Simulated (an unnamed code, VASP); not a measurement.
**PtSe2 in two plane-wave programs**

Aim: how closely do two programs agree when they are given the same cell, functional and k mesh? Of the first pair: The structure shown is the start of the unnamed-code relaxation below; VASP solves that cell, so the two are compared at the walk's first step.

Method: plane waves, with VASP 6.6.1 beside it; PBE with D3(BJ), in the unnamed code.

### 1. The starting structure

Symmetry: P-3m1, No. 164, trigonal system. Conventional cell: a = 3.670 Å, b = 3.670 Å, c = 5.080 Å, α = 90.00°, β = 90.00°, γ = 120.00°. Nearest to Se lie 3 Pt at 2.49 Å. Pt has 6 Se at 2.49 Å nearest. Farther neighbours and most contacts between anions are not listed.

### 2. The unnamed code: relaxation, PBE with D3(BJ)

The unnamed code runs on its default PAW (the set named soft_2) files.

The two programs are compared at the cell with which this relaxation starts, whose forces are those of its first step.

File input.yaml:

```yaml
crystal:
  lattice:
    - [3.67, 0.0, 0.0]
    - [-1.835, 3.1783132319, 0.0]
    - [0.0, 0.0, 5.08]
  atoms:
    - { symbol: Se, position: [0.3333333333, 0.6666666667, 0.0] }
    - { symbol: Pt, position: [0.0, 0.0, 0.2559055118] }
    - { symbol: Se, position: [0.6666666667, 0.3333333333, 0.5118110236] }
kpoints:
  mp_grid: { grid: [8, 8, 6] }
scf:
  occupations: { method: fixed }
  max_iter: 120
hamiltonian:
  xc: pbe
  dispersion: d3bj
output: {}
relax:
  f_tol: 0.01
  max_steps: 40
  cell: { fix: [a, b, angles] }
```

Run with:

```
$ dft run input.yaml --threads 4 --pin off --max-ram 10240MiB --backend cpu --events-out ev --progress --plain --runs-dir out
```

Numbers of over 12 decimals in the logs are rounded to 6 here.

The log of the run:

```text
Engine: dft, x86_64-unknown-linux-gnu
Pseudopotentials: kind: paw
Pseudopotential: Se, paw, valence charge 16, recommended cutoff 420 eV (normal), Se.paw
Pseudopotential: Pt, paw, valence charge 18, recommended cutoff 420 eV (normal), Pt.paw
Functional definition: PBE
  parameter kappa = 0.804
  parameter beta = 0.066725
  exchange = pbe_x(kappa = kappa, mu = beta*pi^2/3)
  correlation = pbe_c(beta = beta)
Crystal: 3 atoms, lattice volume = 59.255 Å³
Basis set: ecut = 420 eV, 1157 PW (Γ), exchange–correlation on 50×50×72 points (8 copies of the dense FFT grid, shifted against one another)
Bands: 30, of which v1, the nominal top of the filled ones, is band 25 counted from 1 (24 counted from 0)
Symmetry: 12 space group operations
Space group: P-3m1 (ITA 164), of the structure as read, at distance tolerance 3.9e-5 Å
k-points: 50 of 384
Non-local potential: Se, projectors of the file, l = 0: 2, l = 1: 2, l = 2: 3, l = 3: 1
Non-local potential: Pt, projectors of the file, l = 0: 3, l = 1: 2, l = 2: 2, l = 3: 1
PAW form: soft (Blöchl's): semilocal exchange-correlation on the pseudo side does not see the compensation charge
PAW one-centre angular grid: Se, 590 points (default); XC on 64 Gauss nodes
PAW one-centre angular grid: Pt, 590 points (default); XC on 64 Gauss nodes
Initial density: superposition of atomic densities (neutral atoms: chi_scale 0, normalization atom), corrected by the library's trained network
Initial wavefunctions: pseudopotential atomic-orbital guess
Functional: x = pbe(κ = 0.804, μ = 0.219515), c = pbe(β = 0.066725)
SCF iter   1: F=—  HF=-23463.655268 eV  |F-HF|=—  |Δ(HF+E_count)|=         —  Δρ=4.02e-3  dr2=8.53e-3  ethr=1.77e-3  ⟨swp⟩=4.2  Hψ=4966  notcnv=0  defer=146
preconditioner: auto → Resta (q_TF=auto, 2.652 Å⁻¹)  ε∞=5.8  [insulator: Δε(μ)=0.074 eV  Ē_g=10.363 eV  n_scr=22 (ndim 8)  ℏωp=22.6 eV  f_vac=0.028  ε∞_Penn≈5.8]
SCF iter   2: F=—  HF=-23463.655720 eV  |F-HF|=—  |Δ(HF+E_count)|=   4.53e-4  Δρ=1.43e-3  dr2=9.78e-4  ethr=1.71e-5  ⟨swp⟩=2.0  Hψ=2521  notcnv=0  defer=150
SCF iter   3: F=—  HF=-23463.655786 eV  |F-HF|=—  |Δ(HF+E_count)|=   6.54e-5  Δρ=8.43e-4  dr2=3.14e-4  ethr=1.96e-6  ⟨swp⟩=2.5  Hψ=1845  notcnv=0  defer=150
SCF iter   4: F=—  HF=-23463.655839 eV  |F-HF|=—  |Δ(HF+E_count)|=   5.38e-5  Δρ=2.69e-4  dr2=3.44e-5  ethr=6.28e-7  ⟨swp⟩=2.0  Hψ=1955  notcnv=0  defer=146
SCF iter   5: F=—  HF=-23463.655844 eV  |F-HF|=—  |Δ(HF+E_count)|=   4.81e-6  Δρ=5.76e-5  dr2=2.66e-6  ethr=6.89e-8  ⟨swp⟩=2.0  Hψ=2420  notcnv=0  defer=50
SCF iter   6: F=—  HF=-23463.655845 eV  |F-HF|=—  |Δ(HF+E_count)|=   1.02e-6  Δρ=1.63e-5  dr2=1.77e-7  ethr=5.32e-9  ⟨swp⟩=2.8  Hψ=2469  notcnv=0  defer=51
SCF iter   7: F=-23463.655846 eV  HF=-23463.655846 eV  |F-HF|=2.51e-8  |Δ(HF+E_count)|=   3.35e-7  Δρ=3.83e-6  dr2=1.00e-8  ethr=2.00e-10  ⟨swp⟩=4.0  Hψ=5049  notcnv=0
SCF 1 converged in 7 iterations: F = -23463.655846 eV  dr2 = 1.00e-8
  greatest PAW one-centre occupation: 1.000 electrons in one spin orbital (limit 2), on the Pt atom at site 1 (counted from 0), in its partial waves of l = 0
relax step   1: F+E_penalty+E_count = -23463.65584567 eV  Δ(F+E_penalty+E_count) = +0.000e0 eV  max|allowed force component| = 4.809e-1 eV/Å  Δτ_max = 0.0000 Å  P = +5.754 GPa  Ω = 59.255 Å³  fix = [a, b, alpha, beta, gamma]  reactions: a +7.278, b +7.278 GPa  (7 SCF iters, dr2 threshold 1.00e-7 eV, accepted)
[...]
relax step   3: F+E_penalty+E_count = -23463.67383872 eV  Δ(F+E_penalty+E_count) = -1.377e-2 eV  max|allowed force component| = 1.512e-2 eV/Å  Δτ_max = 0.0383 Å  P = +3.352 GPa  Ω = 59.052 Å³  energy of the carried Pulay correction = +4.280e-5 eV  fix = [a, b, alpha, beta, gamma]  reactions: a +5.057, b +5.057 GPa  (6 SCF iters, dr2 threshold 3.00e-7 eV, accepted)
[...]
relax step   4: F+E_penalty+E_count = -23463.67385422 eV  Δ(F+E_penalty+E_count) = -1.549e-5 eV  max|allowed force component| = 7.767e-4 eV/Å  Δτ_max = 0.0019 Å  P = +3.408 GPa  Ω = 59.083 Å³  energy of the carried Pulay correction = +3.625e-5 eV  fix = [a, b, alpha, beta, gamma]  reactions: a +5.106, b +5.106 GPa  (5 SCF iters, dr2 threshold 1.43e-8 eV, accepted)
[...]
relax step   5: F+E_penalty+E_count = -23463.67381339 eV  Δ(F+E_penalty+E_count) = +4.082e-5 eV  max|allowed force component| = 7.891e-4 eV/Å  Δτ_max = 0.0000 Å  P = +3.408 GPa  Ω = 59.083 Å³  fix = [a, b, alpha, beta, gamma]  reactions: a +5.106, b +5.106 GPa  stress off target by 1.24e-2 GPa on what of the cell is left free  SCF on the basis re-selected at this cell (its energy is not comparable with the rows above)  (6 SCF iters)
basis re-selected at this cell: Δ(F+E_penalty+E_count) = +4.082e-5 eV, ΔP = -0.000 GPa vs the last step (what re-selecting the basis moved, of the pressure what is left beyond the Pulay correction that the steps carried, after the strain that the cell walked since its last selection, with what the two solves' SCF thresholds leave and, on support functions, any second-order correction that the steps lacked; it is no m [...]
SCF converged after 6 iterations
Free energy (F): -23463.673813 eV
Harris-Foulkes:  -23463.673813 eV  (|F-HF|=0.00e0)
Internal energy: -23463.673813 eV  (E = F + TS)
E sigma→0 (E₀):  -23463.673813 eV
Fermi energy:    14.394241 eV
--- Per-component energies (eV) ---
  E_band       = -931.545813
  E_kinetic    = 876.384692
  E_local      = -6545.317182  (includes V_loc(G=0)·N_el)
  E_nonlocal   = -990.392021
  E_hartree    = 3041.023613
  E_xc         = -471.441338
  E_vxc        = -500.950878  (∫ρ·V_xc dr)
  E_paw        = -13277.916438  (= ΣΔE_a)
  E_vpaw       = 146.683363  (= ΣTr[D̂ρ^β])
  E_aug_tail   = -0.000991  (compensation charges beyond the density's cutoff)
  E_ewald      = -6094.537542
  E_disp       = -1.476606  (pairwise vdW)
  E_smearing   = -0.000000  (= −TS)
  E_closure    = 0.000000  (closes the sum)
  Σ components = -23463.673813   (vs F -23463.673813, Δ=0.00e0)
--- Forces (eV/Å), atoms counted from 1 ---
  atom   1  Se    -0.00000000     0.00000000    -0.00078912
  atom   2  Pt     0.00000000    -0.00000000     0.00000000
  atom   3  Se     0.00000000    -0.00000000     0.00078912
  max |Σ_I F_I| component: 1.08e-19 eV/Å
--- Stress (GPa, compression-positive) ---
        5.105546      -0.000000       0.000000
       -0.000000       5.105546       0.000000
        0.000000       0.000000       0.012385
  P = ⅓ Tr σ = 3.4078 GPa (34.078 kbar)
--- Band table (eV; the first three rows and the last of 50) ---
  k-point 0: bands = [... 21 lower, 11.0411, 12.9274, 12.9274, 14.3942, 15.1009, 15.1009, 17.4798, 18.1748, ... 1 higher]
  k-point 1: bands = [... 21 lower, 11.0186, 12.7543, 12.7543, 13.7026, 15.3718, 15.3718, 17.7115, 18.8598, ... 1 higher]
  k-point 2: bands = [... 21 lower, 10.8871, 12.4702, 12.4702, 12.5591, 15.8869, 15.8869, 18.3165, 19.9755, ... 1 higher]
  k-point 49: bands = [... 21 lower, 9.8847, 10.2789, 11.2729, 11.3843, 15.6775, 16.0699, 19.9238, 20.4094, ... 1 higher]
--- Relaxed structure (4 steps of the walk, 4 accepted, 1 SCFs on fresh bases) ---
  F+E_penalty+E_count = -23463.67381339 eV   max|allowed force component| = 7.891e-4 eV/Å   (the final SCF, on the basis selected at the relaxed cell)
  cell:  # Å, volume = 59.0831 Å³
    - [3.670000, 0, 0]
    - [-1.835000, 3.178313, 0]
    - [0, 0, 5.065245]
  atoms:
    - { symbol: Se, position: [0.333333, 0.666667, -0.00803312] }
    - { symbol: Pt, position: [0, 0, 0.2559055118] }
    - { symbol: Se, position: [0.666667, 0.333333, 0.519844] }
```

The job ended after 3.8 s (4 threads of Intel Xeon Platinum 8488C (Sapphire Rapids), shared host; peak memory 0.49 GiB).

In the SCF lines HF is the Harris–Foulkes energy and dr2 the Hartree energy of the density residual, in eV; the loop may stop once dr2 is under the threshold and the program's other checks hold. Hψ counts applications of the Hamiltonian.

### 3. VASP: single point, PBE with D3(BJ), start cell, pair 1

The same cell, functional and mesh now go to VASP, with its own data sets.

Lines of VASP's logs that name or quote its potential files are left out.

File INCAR:

```
SYSTEM = PtSe2
PREC = Accurate
ENCUT = 400
EDIFF = 1E-06
NELM = 120
ISMEAR = 0
SIGMA = 0.01
LREAL = .FALSE.
ALGO = Normal
GGA = PE
IVDW = 12
NBANDS = 17
LASPH = .TRUE.
LORBIT = 11
LWAVE = .FALSE.
LCHARG = .FALSE.
ISIF = 2
GGA_COMPAT = .FALSE.
```

File POSCAR:

```
PtSe2
1.0
    3.6700000000      0.0000000000      0.0000000000
   -1.8350000000      3.1783130000      0.0000000000
    0.0000000000      0.0000000000      5.0800000000
Se Pt
2 1
Direct
    0.3333332809      0.6666665618      0.0000000000
    0.6666667191      0.3333334382      0.5118110236
    0.0000000000      0.0000000000      0.2559055118
```

File KPOINTS:

```
Automatic mesh
0
Gamma
8 8 6
0 0 0
```

The projector-augmented-wave data sets are Se and Pt (PBE family, release 64).

Run with:

```
$ mpirun -np 1 vasp_std
```

The log of the run:

```text
[banner, memory and clock lines left out]
running    1 mpi-ranks, on    1 nodes
 distrk:  each k-point on    1 cores,    1 groups
 distr:  one band on    1 cores,    1 groups

 POSCAR found type information on POSCAR SePt
 POSCAR found :  2 types and       3 ions
 LDA part: xc-table for (Slater+PW92), standard interpolation
 POSCAR, INCAR and KPOINTS ok, starting setup
 FFT: planning ... GRIDC
 FFT: planning ... GRID_SOFT
 FFT: planning ... GRID
 WAVECAR not read
 entering main loop
       N       E                     dE             d eps       ncg     rms          rms(c)
DAV:   1     0.915044541793E+02    0.91504E+02   -0.89113E+03  1700   0.938E+02
DAV:   2    -0.112323824838E+02   -0.10274E+03   -0.10020E+03  2135   0.193E+02
DAV:   3    -0.148786219512E+02   -0.36462E+01   -0.36272E+01  2061   0.381E+01
DAV:   4    -0.149023232443E+02   -0.23701E-01   -0.23694E-01  2221   0.333E+00
DAV:   5    -0.149025695468E+02   -0.24630E-03   -0.24629E-03  2091   0.324E-01    0.135E+01
DAV:   6    -0.143140652918E+02    0.58850E+00   -0.41756E+00  1746   0.193E+01    0.813E+00
DAV:   7    -0.141407584291E+02    0.17331E+00   -0.81350E-01  1746   0.907E+00    0.405E+00
DAV:   8    -0.141218222426E+02    0.18936E-01   -0.46572E-02  1936   0.180E+00    0.910E-01
DAV:   9    -0.141209477187E+02    0.87452E-03   -0.41810E-03  2038   0.601E-01    0.184E-01
DAV:  10    -0.141210978508E+02   -0.15013E-03   -0.68314E-04  1964   0.171E-01    0.236E-02
DAV:  11    -0.141210972371E+02    0.61364E-06   -0.59736E-05  1955   0.494E-02    0.248E-02
DAV:  12    -0.141211002132E+02   -0.29761E-05   -0.79291E-06  1967   0.173E-02    0.717E-03
DAV:  13    -0.141211003236E+02   -0.11039E-06   -0.53396E-07  1542   0.484E-03
   1 F= -.15591005E+02 E0= -.15590968E+02  d E =-.726200E-04
```

[end of part 1 of 2]

[Lines on the potential files, build, host, timing and source positions are cut from VASP's logs without a mark.]

[Logs are printed without paths, hosts, clocks, repeated set-up lines and the standing remarks that a program may print on its own settings, such as how far it seeks lower states.]

[Hosts, paths, dates, database ids (printed as entryN), source tags and the programs' standing remarks are cut or masked in the printed files.]

[VASP runs that did not converge can be left out without a line of their own.]
